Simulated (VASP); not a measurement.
# NiTe2 (P1) in VASP: single point with PBEsol

Aim: the single point of NiTe2 with PBEsol.

All numbers are computed with VASP 6.6.1; they aren't measurements. Logs are shortened: lines on timing, memory, paths and dates and some standing lists are left out, and cuts for length are marked.

## Step 1: The cell of the first run

The typed cell holds 24 atoms: a = 9.257 Å, b = 9.257 Å, c = 9.257 Å, α = 60.00°, β = 60.00°, γ = 60.00°.

## Step 2: Single point, PBEsol

Contents of INCAR:

```
SYSTEM = NiTe2
PREC = Accurate ; ENCUT = 520
EDIFF = 1E-6 ; ISMEAR = -1
SIGMA = 0.039 ; LREAL = .FALSE.
LASPH = .TRUE. ; NELM = 120
ALGO = Normal ; ISIF = 2
LWAVE = .FALSE. ; LCHARG = .TRUE.
GGA = PS ; LELF = .TRUE.
LVHAR = .TRUE. ; NBANDS = 106
GGA_COMPAT = .FALSE.
```

Contents of KPOINTS:

```
Automatic mesh
0
G
  2 2 2
  0 0 0
```

Contents of POSCAR:

```
NiTe2
1.0
    0.0000000000      6.5454325065      6.5454325065
    6.5454325065      0.0000000000      6.5454325065
    6.5454325065      6.5454325065      0.0000000000
Ni Te
8 16
Direct
   -0.0028445790      0.0041390695     -0.0022479798
   -0.0025455919      0.0053641986      0.4968388257
   -0.0004927864      0.4956180507      0.0021650976
    0.0027447384      0.4951218268      0.5005928175
    0.5002418093     -0.0023274245     -0.0011508789
    0.4992375212      0.0013785949      0.5017641686
    0.5011873542      0.5026395119     -0.0028662735
    0.4966448736      0.5004514976      0.4996103003
    0.1247069616      0.1275675823      0.1206173922
    0.3724981501      0.3771696519      0.3755092574
    0.1243790993      0.1245387527      0.6255336062
    0.3775567157      0.3764055313      0.8746722229
    0.1240078481      0.6242924354      0.1277030967
    0.3760576551      0.8729559115      0.3746490392
    0.1273185537      0.6230563062      0.6242890742
    0.3748578108      0.8763696661      0.8736016290
    0.6261760389      0.1256149230      0.1255978118
    0.8738269006      0.3755463062      0.3744288857
    0.6253317861      0.1266333430      0.6240191150
    0.8721518394      0.3734899103      0.8762675338
    0.6254718074      0.6243942621      0.1244140092
    0.8736612889      0.8735247051      0.3785959136
    0.6267104574      0.6249046180      0.6263958869
    0.8756655873      0.8734693994      0.8757318931
```

Potentials or basis: VASP PAW PBE potentials, release 64 (Ni, Te).

Launch:

```bash
> cat potpaw_PBE.64/Ni/POTCAR potpaw_PBE.64/Te/POTCAR > POTCAR
> mpirun -np 1 vasp_std > vasp.out
```

OUTCAR:

```text
SYSTEM = NiTe2
   PREC = Accurate
   ENCUT = 520
   EDIFF = 1E-6
   ISMEAR = -1
   LREAL = .FALSE.
   LASPH = .TRUE.
   NELM = 120
   ISIF = 2
   GGA = PS

 ion  position               nearest neighbor table
   1  0.997  0.004  0.998-  20 2.79  17 2.80  11 2.81   9 2.83  24 2.83  16 2.85  13 2.87  22 2.88

   2  0.997  0.005  0.497-  18 2.80  19 2.81  22 2.83  11 2.83   9 2.84  14 2.86  24 2.86  15 2.89

   3  1.000  0.496  0.002-   9 2.78  18 2.81  21 2.83  20 2.84  24 2.86  15 2.86  12 2.86  13 2.86

   4  0.003  0.495  0.501-  10 2.79  11 2.80  13 2.82  18 2.83  20 2.84  23 2.84  15 2.84  22 2.86

   5  0.500  0.998  0.999-  16 2.81  21 2.82  19 2.83  24 2.84   9 2.84  14 2.84  12 2.86  17 2.88

   6  0.499  0.001  0.502-  16 2.81  19 2.82  22 2.83  11 2.83  10 2.84  17 2.84  23 2.85  14 2.86

   7  0.501  0.503  0.997-  23 2.80  20 2.80  12 2.81  21 2.82  16 2.82  17 2.85  13 2.85  10 2.86

   8  0.497  0.500  0.500-  15 2.79  10 2.81  14 2.82  19 2.83  12 2.84  21 2.84  18 2.85  23 2.88

   9  0.125  0.128  0.121-   3 2.78   1 2.83   5 2.84   2 2.84  20 3.25  16 3.26  12 3.28  18 3.28
                            22 3.31  14 3.31
  10  0.372  0.377  0.376-   4 2.79   8 2.81   6 2.84   7 2.86  15 3.24  13 3.25  21 3.27  11 3.28
                            19 3.28  17 3.28
  11  0.124  0.125  0.626-   4 2.80   1 2.81   2 2.83   6 2.83  16 3.26  20 3.27  24 3.27  10 3.28
                            18 3.28  14 3.29
  12  0.378  0.376  0.875-   7 2.81   8 2.84   3 2.86   5 2.86  23 3.26  17 3.27  19 3.28  15 3.28
                            13 3.28   9 3.28
  13  0.124  0.624  0.128-   4 2.82   7 2.85   3 2.86   1 2.87  10 3.25  18 3.27  22 3.27  24 3.27
                            12 3.28  16 3.29
  14  0.376  0.873  0.375-   8 2.82   5 2.84   2 2.86   6 2.86  15 3.26  21 3.26  23 3.29  11 3.29
                            17 3.29   9 3.31
  15  0.127  0.623  0.624-   8 2.79   4 2.84   3 2.86   2 2.89  10 3.24  14 3.26  22 3.27  12 3.28
                            24 3.28  20 3.30
  16  0.375  0.876  0.874-   6 2.81   5 2.81   7 2.82   1 2.85   9 3.26  11 3.26  23 3.26  19 3.28
                            21 3.28  13 3.29
  17  0.626  0.126  0.126-   1 2.80   6 2.84   7 2.85   5 2.88  20 3.23  12 3.27  22 3.28  10 3.28
                            24 3.29  14 3.29
  18  0.874  0.376  0.374-   2 2.80   3 2.81   4 2.83   8 2.85  19 3.26  21 3.26  13 3.27  23 3.28
                            11 3.28   9 3.28
  19  0.625  0.127  0.624-   2 2.81   6 2.82   8 2.83   5 2.83  18 3.26  22 3.26  12 3.28  16 3.28
                            10 3.28  24 3.29
  20  0.872  0.373  0.876-   1 2.79   7 2.80   3 2.84   4 2.84  17 3.23  23 3.24   9 3.25  21 3.27
                            11 3.27  15 3.30
  21  0.625  0.624  0.124-   5 2.82   7 2.82   3 2.83   8 2.84  18 3.26  14 3.26  20 3.27  24 3.27
                            10 3.27  16 3.28
  22  0.874  0.874  0.379-   2 2.83   6 2.83   4 2.86   1 2.88  23 3.24  19 3.26  15 3.27  13 3.27
                            17 3.28   9 3.31
  23  0.627  0.625  0.626-   7 2.80   4 2.84   6 2.85   8 2.88  20 3.24  22 3.24  12 3.26  16 3.26
                            18 3.28  14 3.29
  24  0.876  0.873  0.876-   1 2.83   5 2.84   3 2.86   2 2.86  21 3.27  11 3.27  13 3.27  15 3.28
                            17 3.29  19 3.29

  LATTYP: Found a face centered cubic cell.
 ALAT       =    13.0908650130

  Lattice vectors:

 A1 = (   0.0000000000,   6.5454325065,   6.5454325065)
 A2 = (   6.5454325065,   0.0000000000,   6.5454325065)
 A3 = (   6.5454325065,   6.5454325065,   0.0000000000)

Analysis of symmetry for initial positions (statically):
=====================================================================
 Subroutine PRICEL returns:
 Original cell was already a primitive cell.

 Routine SETGRP: Setting up the symmetry group for a
 face centered cubic supercell.

 Subroutine GETGRP returns: Found  1 space group operations
 (whereof  1 operations were pure point group operations)
 out of a pool of 48 trial point group operations.

The static configuration has the point symmetry C_1 .

Analysis of symmetry for dynamics (positions and initial velocities):
=====================================================================
 Subroutine PRICEL returns:
 Original cell was already a primitive cell.

 Routine SETGRP: Setting up the symmetry group for a
 face centered cubic supercell.

 Subroutine GETGRP returns: Found  1 space group operations
 (whereof  1 operations were pure point group operations)
 out of a pool of 48 trial point group operations.

The dynamic configuration has the point symmetry C_1 .

 Subroutine INISYM returns: Found  1 space group operations
 (whereof  1 operations are pure point group operations),
 and found     1 'primitive' translations

----------------------------------------------------------------------------------------

                                     Primitive cell

  volume of cell :     560.8478

  direct lattice vectors                    reciprocal lattice vectors
     0.000000000  6.545432507  6.545432507    -0.076389146  0.076389146  0.076389146
     6.545432507  0.000000000  6.545432507     0.076389146 -0.076389146  0.076389146
     6.545432507  6.545432507  0.000000000     0.076389146  0.076389146 -0.076389146

  length of vectors
     9.256639422  9.256639422  9.256639422     0.132309882  0.132309882  0.132309882

  position of ions in fractional coordinates (direct lattice)
     0.997155421  0.004139069  0.997752020
     0.997454408  0.005364199  0.496838826
     0.999507214  0.495618051  0.002165098
     0.002744738  0.495121827  0.500592817
     0.500241809  0.997672575  0.998849121
     0.499237521  0.001378595  0.501764169
[... 16 lines left out ...]
     0.626710457  0.624904618  0.626395887
     0.875665587  0.873469399  0.875731893

  ion indices of the primitive-cell ions
   primitive index   ion index
                 1           1
                 2           2
                 3           3
                 4           4
                 5           5
                 6           6
[... 16 lines left out ...]
                23          23
                24          24

----------------------------------------------------------------------------------------

 KPOINTS: Automatic mesh

Automatic generation of k-mesh.
 Grid dimensions read from file:
 generate k-points for:    2    2    2

 Generating k-lattice:

  Cartesian coordinates                     Fractional coordinates (reciprocal lattice)
    -0.038194573  0.038194573  0.038194573     0.500000000  0.000000000  0.000000000
     0.038194573 -0.038194573  0.038194573     0.000000000  0.500000000  0.000000000
     0.038194573  0.038194573 -0.038194573     0.000000000  0.000000000  0.500000000

  Length of vectors
     0.066154941  0.066154941  0.066154941

  Shift w.r.t. Gamma in fractional coordinates (k-lattice)
     0.000000000  0.000000000  0.000000000

 Subroutine IBZKPT returns following result:
 ===========================================

 Found      8 irreducible k-points:

 Following reciprocal coordinates:
            Coordinates               Weight
  0.000000  0.000000  0.000000      1.000000
  0.500000  0.000000  0.000000      1.000000
  0.000000  0.500000  0.000000      1.000000
  0.000000  0.000000  0.500000      1.000000
  0.500000  0.500000  0.500000      1.000000
  0.500000  0.500000  0.000000      1.000000
  0.000000  0.500000  0.500000      1.000000
  0.500000  0.000000  0.500000      1.000000
   k-points           NKPTS =      8   k-points in BZ     NKDIM =      8   number of bands    NBANDS=    106
   number of dos      NEDOS =    301   number of ions     NIONS =     24
   total plane-waves  NPLWV = 343000
   dimension x,y,z NGX =    70 NGY =   70 NGZ =   70
   dimension x,y,z NGXF=   140 NGYF=  140 NGZF=  140
   ions per type =               8  16
   NGX,Y,Z   is equivalent  to a cutoff of  12.57, 12.57, 12.57 a.u.
   NGXF,Y,Z  is equivalent  to a cutoff of  25.14, 25.14, 25.14 a.u.
 SYSTEM =  NiTe2
   PREC   = accura    normal or accurate (medium, high low for compatibility)
   ISTART =      0    job   : 0-new  1-cont  2-samecut
   ICHARG =      2    charge: 1-file 2-atom 10-const
   ISPIN  =      1    spin polarized calculation?
   LNONCOLLINEAR =      F non collinear calculations
   LSORBIT =      F    spin-orbit coupling
   LASPH  =      T    aspherical Exc in radial PAW
   ENCUT  =  520.0 eV  38.22 Ry    6.18 a.u.  17.21 17.21 17.21*2*pi/ulx,y,z
   NELM   =    120;   NELMIN=  2; NELMDL= -5     # of ELM steps
   EDIFF  = 0.1E-05   stopping-criterion for ELM
   LREAL  =      F    real-space projection
   EDIFFG = 0.1E-04   stopping-criterion for IOM
   NSW    =      0    number of steps for IOM
   IBRION =     -1    ionic relax: 0-MD 1-quasi-New 2-CG
   NFREE  =      0    steps in history (QN), initial steepest desc. (CG)
   ISIF   =      2    stress and relaxation
   ISYM   =      2    0-nonsym 1-usesym 2-fastsym
   POTIM  = 0.5000    time-step for ionic-motion
   TEBEG  =    0.0;   TEEND  =   0.0 temperature during run
   PSTRESS=    0.0 pullay stress
   NELECT =     176.0000    total number of electrons
   NUPDOWN=      -1.0000    fix difference up-down
   EMIN   =  10.00;   EMAX   =-10.00  energy-range for DOS
   EFERMI =   0.00;   METHOD = LEGACY
   ISMEAR =    -1;   SIGMA  =   0.04  broadening in eV -4-tet -1-fermi 0-gaus
   EFERMI_NEDOS =   21; number of points for ismear=-14 and -15
   IALGO  =     38    algorithm
   IMIX   =      4    mixing-type and parameters
     AMIX     =   0.40;   BMIX     =  1.00
     AMIX_MAG =   1.60;   BMIX_MAG =  1.00
  volume/ion in A,a.u.               =      23.37       157.70
  Fermi-wavevector in a.u.,A,eV,Ry     =   1.112493  2.102307 16.839130  1.237641
  Thomas-Fermi vector in A             =   2.249068
   LORBIT       =      0    0 simple, 1 ext, 2 COOP (PROOUT), +10 PAW based schemes
   GGA     = PS    functional components
   LHFCALC =     F    Hartree Fock is set to
   AEXX    =    0.0000 exact exchange contribution
   IVDW    =     0    specifies the selected vdW correction
   LEPSILON=     F    determine dielectric tensor
   LRPA    =     F    only Hartree local field effects (RPA)
 non-spin polarized calculation
  energy-cutoff  :      520.00
  volume of cell :      560.85
 maximum number of plane-waves:     15089
 NGX is ok and might be reduce to    70
   NGX = 35   NGY = 35   NGZ = 35

 number of electron     176.0000000 magnetization

 Free energy of the ion-electron system (eV)
  ---------------------------------------------------
  ext. energy  EPLUGINS =         0.00000000
  ---------------------------------------------------
  free energy    TOTEN  =      -102.49572331 eV

  energy without entropy =     -102.33481633  energy(sigma->0) =     -102.41526982

 E-fermi :   8.1897     XC(G=0): -10.4400

 val. band max:        8.1881641905   @ k =   0.5000   0.5000   0.0000
 cond. band min:       8.2014578026   @ k =   0.5000   0.5000   0.0000
 fundamental gap:      0.0132936121
 Fermi energy:         8.1896958258

 k-point     1 :       0.0000    0.0000    0.0000
  band No.  band energies     occupation
      1      -6.1071      2.00000
      2      -4.4065      2.00000
      3      -4.3957      2.00000
      4      -4.3940      2.00000
      5      -4.1875      2.00000
      6      -4.1759      2.00000
[... 813 lines left out ...]
     99       9.7007      0.00000
    100       9.7119      0.00000
 [bands above 100 left out]

------------------------ aborting loop because EDIFF is reached ----------------------------------------

  FORCE on cell =-STRESS in cart. coord.  units (eV):
  Direction    XX          YY          ZZ          XY          YZ          ZX
  --------------------------------------------------------------------------------------
  -------------------------------------------------------------------------------------
  Total      -13.1619457    -13.1459139    -13.1420559     -0.0112243     -0.0211965      0.0355498
  in kB      -37.5998088    -37.5540106    -37.5429895     -0.0320644     -0.0605523      0.1015552
  external PRESSURE =     -37.5656029 kB  Pullay stress =       0.0000000 kB

 VOLUME and BASIS-vectors are now :
 -----------------------------------------------------------------------------
  energy-cutoff  :      520.00
  volume of cell :      560.85
      direct lattice vectors                 reciprocal lattice vectors
     0.000000000  6.545432507  6.545432507    -0.076389146  0.076389146  0.076389146
     6.545432507  0.000000000  6.545432507     0.076389146 -0.076389146  0.076389146
     6.545432507  6.545432507  0.000000000     0.076389146  0.076389146 -0.076389146

 POSITION                                       TOTAL-FORCE (eV/Angst)
 -----------------------------------------------------------------------------------
      6.55781     13.05753      6.55391        -0.005020     -0.007169      0.019859
      3.28714      9.78080      6.56388         0.035086     -0.007561      0.019272
      3.25821      6.55638      9.78624         0.019825      0.007960     -0.011585
      6.51738      3.29456      3.25875        -0.017646      0.009299      0.007103
     13.06810      9.81220      9.80450        -0.014888      0.022100     -0.034563
      3.29329      6.55199      3.27675        -0.002130      0.014905     -0.002979
[... 16 lines left out ...]
      8.19030      8.20212      8.19236         0.003593     -0.062646     -0.039938
     11.44928     11.46365     11.44885        -0.019708     -0.000868      0.033190
 -----------------------------------------------------------------------------------
    total drift:                                0.000173      0.000642      0.000100

  FREE ENERGIE OF THE ION-ELECTRON SYSTEM (eV)
  ---------------------------------------------------
  free  energy   TOTEN  =      -102.4957233108 eV

  energy  without entropy=     -102.3348163278  energy(sigma->0) =     -102.41526982
```

Wall time 72 min (1 thread of Intel Xeon 8259CL, shared host); peak memory 0.91 GiB.

What came out:

| Property | Result |
| --- | --- |
| Free energy | -102.4957 eV |
| Pressure | -3.8 GPa |
| Largest force | 0.102 eV/Å |
| Band gap on the k mesh | zero (bands 88 and 89 overlap by 0.28 eV) |

Forces on the atoms (eV/Å):
```
Ni  -0.005 -0.007  0.020
Ni   0.035 -0.008  0.019
Ni   0.020  0.008 -0.012
Ni  -0.018  0.009  0.007
Ni  -0.015  0.022 -0.035
Ni  -0.002  0.015 -0.003
Ni  -0.007 -0.006  0.026
Ni   0.003 -0.006 -0.009
Te   0.007  0.068 -0.030
Te  -0.041  0.031 -0.003
Te  -0.043 -0.022 -0.031
Te  -0.004 -0.009 -0.015
Te   0.002 -0.035 -0.007
Te   0.018 -0.036  0.062
Te   0.046  0.000 -0.034
Te   0.027  0.015 -0.002
Te   0.014 -0.013 -0.100
Te  -0.038  0.035  0.028
Te   0.004  0.002 -0.024
Te  -0.001  0.036  0.079
Te   0.031 -0.030  0.003
Te  -0.017 -0.005  0.068
Te   0.004 -0.063 -0.040
Te  -0.020 -0.001  0.033
```

Caveat: the k points lie up to 0.42 Å⁻¹ apart; the atoms stand as in a frame of molecular dynamics; the structure was generated, so it needn't be the stable form of NiTe2; the PAW data sets were made with another functional, which shifts forces and pressure a little; spin-orbit coupling is left out, which moves the levels of the heavy elements.
